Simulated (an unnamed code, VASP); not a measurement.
## One calculation of Cs2Sb6Pd, two programs

```xyz
9
Lattice="0.0000 5.0867 5.0867 5.0867 0.0000 5.0867 5.0867 5.0867 0.0000" Properties=species:S:1:pos:R:3 pbc="T T T"
Pd    0.0000    0.0000    0.0000
Cs    2.5434    2.5434    2.5434
Cs    7.6301    7.6301    7.6301
Sb    2.4416    5.0867    5.0867
Sb    5.0867    2.4416    5.0867
Sb    7.7318    5.0867    5.0867
Sb    5.0867    7.7318    5.0867
Sb    5.0867    5.0867    2.4416
Sb    5.0867    5.0867    7.7318
```

The cell was built by a generator and needn't be a form met in nature.

Alike in both runs: task single point; functional PBEsol; k mesh 3 × 3 × 3; no spin polarisation; Hubbard terms Pd d U = 1.0 eV.

|  | VASP | unnamed code |
| --- | --- | --- |
| version | VASP 6.6.1 | unnamed code |
| potentials or method | VASP PAW PBE potentials, release 64 (Pd, Cs_sv, Sb) | PAW plane waves |
| plane-wave cutoff (eV) | 520 | 420 |
| occupations | fermi-dirac, width 0.1 eV | fermi-dirac |
| valence electrons in the cell | 58 | 126 |

VASP gave:

| Quantity | Value |
| --- | --- |
| gap on the k mesh at the Fermi level (eV) | none |
| pressure (GPa) | 7.9 |
| rms of the force components (eV/Å) | 1.196 |

Q: What did the unnamed code give for the same quantities?

A: gap on the k mesh at the Fermi level (eV): none; pressure (GPa): 8.1; rms of the force components (eV/Å): 1.237.

The programs project onto different local orbitals, so the same U acts differently. Atom by atom the forces differ by 0.041 eV/Å (rms over components). A gap of «none» marks a metal or a gap that the smearing closes. The two sets of potentials don't hold the same shells in valence. The unnamed code warned: «filled_band_counts_differ_across_k_points».

Caveats: the PAW data sets were made with another functional, which shifts forces and pressure a little (VASP); U without spin polarisation on a metal has little footing; the U is typed as a test and isn't derived for this compound. The runs have no spin-orbit coupling, so splittings on Cs, Sb are missing.

Cost of the runs:

|  | VASP | unnamed code |
| --- | --- | --- |
| wall time | not given | 8.7 s |
| run on | 1 core | 1 thread |
| processor | Intel Xeon 6975P-C (Granite Rapids) | Intel Xeon 6975P-C (Granite Rapids) |
| launch command | `mpirun -np 1 vasp_std > vasp.out` | `dft run input.yaml --threads 1 --pin off --max-ram 2560MiB --backend cpu --events-out ev --progress --plain --runs-dir out` |

Each time is that of a single run on a host shared with other jobs, which can slow it. A run may also have computed things that aren't shown. The unnamed code was a development build. These times show the scale of the cost.
